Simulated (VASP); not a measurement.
# LuSb (P6_3/mmc) in VASP: further runs

Aim: see how the results for LuSb move with the level of theory and the settings. Levels: r2SCAN, PBE. Tasks: single point.

Program: VASP 6.6.1. These are calculated values, not measurements. Logs are shortened: lines on timing, memory, paths and dates and some standing lists are left out, and cuts for length are marked.

## (1) The cell of the first run

It takes space group P6_3/mmc (No. 194, hexagonal). The conventional cell has a = 4.293 Å, b = 4.293 Å, c = 7.216 Å, α = 90.00°, β = 90.00°, γ = 120.00°. Within 4.0 Å of Lu (site symmetry -3m) lie 6 Sb at 3.07 Å and 2 Lu at 3.61 Å. Within 4.0 Å of Sb (site symmetry -6m2) lie 6 Lu at 3.07 Å.

## (2) Single point, r2SCAN

File POSCAR:

```
LuSb
1.0
    4.2934907115      0.0000000000      0.0000000000
   -2.1467453557      3.7182720271      0.0000000000
    0.0000000000      0.0000000000      7.2164042461
Lu Sb
2 2
Direct
    0.0000000000      0.0000000000      0.0000000000
    0.0000000000      0.0000000000      0.5000000000
    0.3333333333      0.6666666667      0.2500000000
    0.6666666667      0.3333333333      0.7500000000
```

File INCAR.step1:

```
SYSTEM = LuSb
PREC = Accurate
ENCUT = 520
ISMEAR = -1
SIGMA = 0.02
LREAL = .False.
LASPH = .True.
NELM = 100
NBANDS = 38
GGA = PE
ALGO = Normal
EDIFF = 1E-4
LWAVE = .True.
LCHARG = .False.
```

File INCAR.step2:

```
SYSTEM = LuSb
PREC = Accurate
ENCUT = 520
EDIFF = 1E-7
ISMEAR = -1
SIGMA = 0.02
LREAL = .False.
LASPH = .True.
NELM = 100
ALGO = Normal
ISIF = 2
LWAVE = .False.
LCHARG = .False.
METAGGA = R2SCAN
LMIXTAU = .True.
NBANDS = 38
ISTART = 1
```

File KPOINTS:

```
regular mesh
0
Gamma
  12 12 4
  0 0 0
```

Potentials or basis: VASP PAW PBE potentials, release 64 (Lu, Sb).

Command:

```sh
cat potpaw_PBE.64/Lu/POTCAR potpaw_PBE.64/Sb/POTCAR > POTCAR
cp INCAR.step1 INCAR
mpirun -np 1 vasp_std > vasp.out
cp INCAR.step2 INCAR
mpirun -np 1 vasp_std > vasp.out
```

OUTCAR:

```text
SYSTEM = LuSb
   PREC = Accurate
   ENCUT = 520
   EDIFF = 1E-7
   ISMEAR = -1
   LREAL = .False.
   LASPH = .True.
   NELM = 100
   ISIF = 2
   METAGGA = R2SCAN
   ISTART = 1

 ion  position               nearest neighbor table
   1  0.000  0.000  0.000-   3 3.07   4 3.07   3 3.07   4 3.07   4 3.07   3 3.07   2 3.61   2 3.61

   2  0.000  0.000  0.500-   3 3.07   4 3.07   3 3.07   4 3.07   4 3.07   3 3.07   1 3.61   1 3.61

   3  0.333  0.667  0.250-   1 3.07   2 3.07   1 3.07   2 3.07   1 3.07   2 3.07
   4  0.667  0.333  0.750-   1 3.07   2 3.07   1 3.07   2 3.07   1 3.07   2 3.07

  LATTYP: Found a hexagonal cell.
 ALAT       =     4.2934907115
 C/A-ratio  =     1.6807778870

  Lattice vectors:

 A1 = (   4.2934907115,   0.0000000000,   0.0000000000)
 A2 = (  -2.1467453557,   3.7182720271,   0.0000000000)
 A3 = (   0.0000000000,   0.0000000000,   7.2164042461)

Analysis of symmetry for initial positions (statically):
=====================================================================
 Subroutine PRICEL returns:
 Original cell was already a primitive cell.

 Routine SETGRP: Setting up the symmetry group for a
 hexagonal supercell.

 Subroutine GETGRP returns: Found 24 space group operations
 (whereof 12 operations were pure point group operations)
 out of a pool of 24 trial point group operations.

The static configuration has the point symmetry D_3d.
 The point group associated with its full space group is D_6h.

Analysis of symmetry for dynamics (positions and initial velocities):
=====================================================================
 Subroutine PRICEL returns:
 Original cell was already a primitive cell.

 Routine SETGRP: Setting up the symmetry group for a
 hexagonal supercell.

 Subroutine GETGRP returns: Found 24 space group operations
 (whereof 12 operations were pure point group operations)
 out of a pool of 24 trial point group operations.

The dynamic configuration has the point symmetry D_3d.
 The point group associated with its full space group is D_6h.

 Subroutine INISYM returns: Found 24 space group operations
 (whereof 12 operations are pure point group operations),
 and found     1 'primitive' translations

----------------------------------------------------------------------------------------

                                     Primitive cell

  volume of cell :     115.2053

[... 85 lines left out ...]
   ICHARG =      0    charge: 1-file 2-atom 10-const
   ISPIN  =      1    spin polarized calculation?
   LNONCOLLINEAR =      F non collinear calculations
   LSORBIT =      F    spin-orbit coupling
   LASPH  =      T    aspherical Exc in radial PAW
   ENCUT  =  520.0 eV  38.22 Ry    6.18 a.u.   7.98  7.98 13.42*2*pi/ulx,y,z
   NELM   =    100;   NELMIN=  2; NELMDL=  0     # of ELM steps
   EDIFF  = 0.1E-06   stopping-criterion for ELM
   LREAL  =      F    real-space projection
   EDIFFG = 0.1E-05   stopping-criterion for IOM
   NSW    =      0    number of steps for IOM
   IBRION =     -1    ionic relax: 0-MD 1-quasi-New 2-CG
   NFREE  =      0    steps in history (QN), initial steepest desc. (CG)
   ISIF   =      2    stress and relaxation
   ISYM   =      2    0-nonsym 1-usesym 2-fastsym
   POTIM  = 0.5000    time-step for ionic-motion
   TEBEG  =    0.0;   TEEND  =   0.0 temperature during run
   PSTRESS=    0.0 pullay stress
   NELECT =      60.0000    total number of electrons
   NUPDOWN=      -1.0000    fix difference up-down
   EMIN   =  10.00;   EMAX   =-10.00  energy-range for DOS
   EFERMI =   0.00;   METHOD = LEGACY
   ISMEAR =    -1;   SIGMA  =   0.02  broadening in eV -4-tet -1-fermi 0-gaus
   EFERMI_NEDOS =   21; number of points for ismear=-14 and -15
   IALGO  =     38    algorithm
   IMIX   =      4    mixing-type and parameters
     AMIX     =   0.40;   BMIX     =  1.00
     AMIX_MAG =   1.60;   BMIX_MAG =  1.00
  volume/ion in A,a.u.               =      28.80       194.36
  Fermi-wavevector in a.u.,A,eV,Ry     =   1.317147  2.489048 23.604441  1.734877
  Thomas-Fermi vector in A             =   2.447209
   LORBIT       =      0    0 simple, 1 ext, 2 COOP (PROOUT), +10 PAW based schemes
   METAGGA = R2SCAN    functional components
   LHFCALC =     F    Hartree Fock is set to
   AEXX    =    0.0000 exact exchange contribution
   IVDW    =     0    specifies the selected vdW correction
   LEPSILON=     F    determine dielectric tensor
   LRPA    =     F    only Hartree local field effects (RPA)
 non-spin polarized calculation
  energy-cutoff  :      520.00
  volume of cell :      115.21
 maximum number of plane-waves:      3120
 NGX is ok and might be reduce to    32
   NGX = 15   NGY = 15   NGZ = 27

 number of electron      60.0000009 magnetization

 Free energy of the ion-electron system (eV)
  ---------------------------------------------------
  ext. energy  EPLUGINS =         0.00000000
  ---------------------------------------------------
  free energy    TOTEN  =      -132.25213159 eV

  energy without entropy =     -132.25148671  energy(sigma->0) =     -132.25180915

 E-fermi :   4.7583     XC(G=0): -10.7693

 val. band max:        4.7487485356   @ k =   0.0000   0.0000   0.0000
 cond. band min:       4.7590410837   @ k =   0.3333  -0.0000   0.0000
 fundamental gap:      0.0102925481
 Fermi energy:         4.7583164068

 k-point     1 :       0.0000    0.0000    0.0000
  band No.  band energies     occupation
      1     -53.7104      2.00000
      2     -53.7047      2.00000
      3     -23.7716      2.00000
      4     -23.7257      2.00000
      5     -23.7256      2.00000
      6     -23.7064      2.00000
[... 973 lines left out ...]
     37       9.0386      0.00000
     38       9.0799      0.00000

 [... further k-points ...]
[... 5 lines left out ...]
  --------------------------------------------------------------------------------------
  -------------------------------------------------------------------------------------
  Total        0.1669483      0.1669483      0.1874935      0.0000000      0.0000000     -0.0000000
  in kB        2.3217748      2.3217748      2.6074994      0.0000000      0.0000000     -0.0000000
  external PRESSURE =       2.4170163 kB  Pullay stress =       0.0000000 kB

 VOLUME and BASIS-vectors are now :
 -----------------------------------------------------------------------------
  energy-cutoff  :      520.00
  volume of cell :      115.21
      direct lattice vectors                 reciprocal lattice vectors
     4.293490711  0.000000000  0.000000000     0.232910717  0.134471065  0.000000000
    -2.146745356  3.718272027  0.000000000     0.000000000  0.268942130  0.000000000
     0.000000000  0.000000000  7.216404246     0.000000000  0.000000000  0.138573168

 POSITION                                       TOTAL-FORCE (eV/Angst)
 -----------------------------------------------------------------------------------
      0.00000      0.00000      0.00000         0.000000      0.000000     -0.000000
      0.00000      0.00000      3.60820         0.000000      0.000000     -0.000000
     -0.00000      2.47885      1.80410        -0.000000     -0.000000     -0.000000
      2.14675      1.23942      5.41230        -0.000000      0.000000      0.000000
 -----------------------------------------------------------------------------------
    total drift:                                0.000000     -0.000000      0.000000

  FREE ENERGIE OF THE ION-ELECTRON SYSTEM (eV)
  ---------------------------------------------------
  free  energy   TOTEN  =      -132.2521315889 eV

  energy  without entropy=     -132.2514867145  energy(sigma->0) =     -132.25180915
```

Wall time 6.6 min (1 thread of Intel Xeon 6975P-C (Granite Rapids), shared host); peak memory 0.4 GiB.

What came out:

```yaml
Free_energy: -132.2521 eV
Pressure: 0.2 GPa
Band_gap_on_the_k_mesh: zero (bands 30 and 31 overlap by 0.95 eV)
```

Caveat: the PAW data sets were made with another functional, which shifts forces and pressure a little; spin-orbit coupling is left out, which moves the levels of the heavy elements.

## (3) Single point, PBE

File INCAR:

```
ALGO = Normal
EDIFF = 1E-7
ENCUT = 520
GGA = PE
ISIF = 2
ISMEAR = -1
LASPH = T
LCHARG = F
LREAL = F
LWAVE = F
NBANDS = 38
NELM = 100
PREC = Accurate
SIGMA = 0.02
```

File KPOINTS:

```
k-points
0
Gamma
  12 12 4
```

POSCAR is that of step 2.

Potentials or basis: VASP PAW PBE potentials, release 64 (Lu, Sb).

Command:

```sh
cat potpaw_PBE.64/Lu/POTCAR potpaw_PBE.64/Sb/POTCAR > POTCAR
mpirun -np 1 vasp_std > vasp.out
```

Wall time 2.1 min (1 thread of Intel Xeon 6975P-C (Granite Rapids), shared host); peak memory 0.37 GiB.

The run converged. Its results:

| Property | Result |
| --- | --- |
| Free energy | -21.1780 eV |
| Pressure | 0.7 GPa |
| Band gap on the k mesh | zero (bands 30 and 31 overlap by 1.19 eV) |

Stress tensor (GPa, compression positive):
```
0.66 0.00 0.00
0.00 0.66 0.00
0.00 0.00 0.76
```

Levels at points of the mesh, in eV from the Fermi level:
| k point | band 26 | band 27 | band 28 | band 29 | band 30 | band 31 | band 32 | band 33 | band 34 | band 35 |
| --- | --- | --- | --- | --- | --- | --- | --- | --- | --- | --- |
| (0.00, 0.00, 0.00) | -1.66 | -1.66 | -0.06 | 0.61 | 0.88 | 0.88 | 1.42 | 1.42 | 1.64 | 1.64 |
| (0.50, 0.00, 0.00) | -2.58 | -2.55 | -2.01 | -1.77 | -0.76 | -0.32 | 1.68 | 3.04 | 3.19 | 3.34 |
| (0.00, 0.00, 0.50) | -2.74 | -0.89 | -0.89 | -0.89 | -0.89 | 1.83 | 1.83 | 2.07 | 2.07 | 2.07 |
| (0.50, 0.00, 0.50) | -4.06 | -1.69 | -1.69 | -1.31 | -1.31 | 0.84 | 0.84 | 2.82 | 2.82 | 3.59 |

Caveat: spin-orbit coupling is left out, which moves the levels of the heavy elements.

## (4) Single point, r2SCAN

POSCAR is that of step 3.

File INCAR.step1:

```
PREC     = Accurate       # precision mode
ENCUT    = 520            # plane-wave cutoff, eV
ISMEAR   = -1             # smearing method
SIGMA    = 0.02           # smearing width, eV
LREAL    = F              # projectors in reciprocal space
LASPH    = T              # aspherical terms in the spheres
NELM     = 100            # most SCF steps
NBANDS   = 38             # bands
GGA      = PE             # functional
ALGO     = Normal         # electronic algorithm
EDIFF    = 1E-4           # SCF threshold, eV
LWAVE    = T              # write WAVECAR
LCHARG   = F              # write CHGCAR
```

File INCAR.step2:

```
PREC     = Accurate       # precision mode
ENCUT    = 520            # plane-wave cutoff, eV
EDIFF    = 1E-6           # SCF threshold, eV
ISMEAR   = -1             # smearing method
SIGMA    = 0.02           # smearing width, eV
LREAL    = F              # projectors in reciprocal space
LASPH    = T              # aspherical terms in the spheres
NELM     = 100            # most SCF steps
ALGO     = Normal         # electronic algorithm
ISIF     = 2              # what is computed and relaxed
LWAVE    = F              # write WAVECAR
LCHARG   = F              # write CHGCAR
METAGGA  = R2SCAN         # meta-GGA
LMIXTAU  = T            
NBANDS   = 38             # bands
ISTART   = 1
```

File KPOINTS:

```
Automatic mesh
0
Gamma
  6 6 4
```

Potentials or basis: VASP PAW PBE potentials, release 64 (Lu, Sb).

Command:

```sh
cat potpaw_PBE.64/Lu/POTCAR potpaw_PBE.64/Sb/POTCAR > POTCAR
cp INCAR.step1 INCAR
mpirun -np 1 vasp_std > vasp.out
cp INCAR.step2 INCAR
mpirun -np 1 vasp_std > vasp.out
```

OUTCAR:

```text
PREC = Accurate
   ENCUT = 520
   EDIFF = 1E-6
   ISMEAR = -1
   LREAL = F
   LASPH = T
   NELM = 100
   ISIF = 2
   METAGGA = R2SCAN
   ISTART = 1

 ion  position               nearest neighbor table
   1  0.000  0.000  0.000-   3 3.07   4 3.07   3 3.07   4 3.07   4 3.07   3 3.07   2 3.61   2 3.61

   2  0.000  0.000  0.500-   3 3.07   4 3.07   3 3.07   4 3.07   4 3.07   3 3.07   1 3.61   1 3.61

   3  0.333  0.667  0.250-   1 3.07   2 3.07   1 3.07   2 3.07   1 3.07   2 3.07
   4  0.667  0.333  0.750-   1 3.07   2 3.07   1 3.07   2 3.07   1 3.07   2 3.07
[... 1059 lines left out ...]
  --------------------------------------------------------------------------------------
  -------------------------------------------------------------------------------------
  Total        0.3154060      0.3154060      0.2418848      0.0000000      0.0000000      0.0000000
  in kB        4.3863969      4.3863969      3.3639268      0.0000000      0.0000000      0.0000000
  external PRESSURE =       4.0455735 kB  Pullay stress =       0.0000000 kB

 VOLUME and BASIS-vectors are now :
 -----------------------------------------------------------------------------
  energy-cutoff  :      520.00
  volume of cell :      115.21
      direct lattice vectors                 reciprocal lattice vectors
     4.293490711  0.000000000  0.000000000     0.232910717  0.134471065  0.000000000
    -2.146745356  3.718272027  0.000000000     0.000000000  0.268942130  0.000000000
     0.000000000  0.000000000  7.216404246     0.000000000  0.000000000  0.138573168

 POSITION                                       TOTAL-FORCE (eV/Angst)
 -----------------------------------------------------------------------------------
      0.00000      0.00000      0.00000         0.000000      0.000000     -0.000000
      0.00000      0.00000      3.60820         0.000000      0.000000     -0.000000
     -0.00000      2.47885      1.80410        -0.000000      0.000000     -0.000000
      2.14675      1.23942      5.41230         0.000000     -0.000000      0.000000
 -----------------------------------------------------------------------------------
    total drift:                                0.000000     -0.000000      0.000000

  FREE ENERGIE OF THE ION-ELECTRON SYSTEM (eV)
  ---------------------------------------------------
  free  energy   TOTEN  =      -132.2353794509 eV

  energy  without entropy=     -132.2350513829  energy(sigma->0) =     -132.23521542
```

Wall time 3.4 min (1 thread of Intel Xeon 6975P-C (Granite Rapids), shared host); peak memory 0.28 GiB.

Results:

- Free energy: -132.2354 eV
- Pressure: 0.4 GPa
- Band gap on the k mesh: zero (bands 30 and 31 overlap by 0.95 eV)

Stress tensor (GPa, compression positive):
```
0.44 0.00 0.00
0.00 0.44 0.00
0.00 0.00 0.34
```

Caveat: the PAW data sets were made with another functional, which shifts forces and pressure a little; spin-orbit coupling is left out, which moves the levels of the heavy elements.

## (5) The runs side by side

| level | k mesh | gap on the mesh (eV) | pressure (GPa) |
| --- | --- | --- | --- |
| r2SCAN | 12 × 12 × 4 | none | 0.2 |
| PBE | 12 × 12 × 4 | none | 0.7 |
| r2SCAN | 6 × 6 × 4 | none | 0.4 |

Alike in all rows: task single point; potentials or basis VASP PAW PBE potentials, release 64 (Lu, Sb); no spin polarisation; cell as given; cutoff (eV) 520; smearing fermi-dirac 0.02 eV.

No run on this cell finds a gap. The pressure there spans 0.2 GPa (r2SCAN) to 0.7 GPa (PBE); a positive pressure means that this level wants a larger cell, a negative one a smaller.

Caveats: spin-orbit coupling is left out, which moves the levels of the heavy elements; the PAW data sets were made with another functional, which shifts forces and pressure a little (at least some runs).

Total energies depend on the potentials used, so only differences within one code and one set of settings carry meaning.
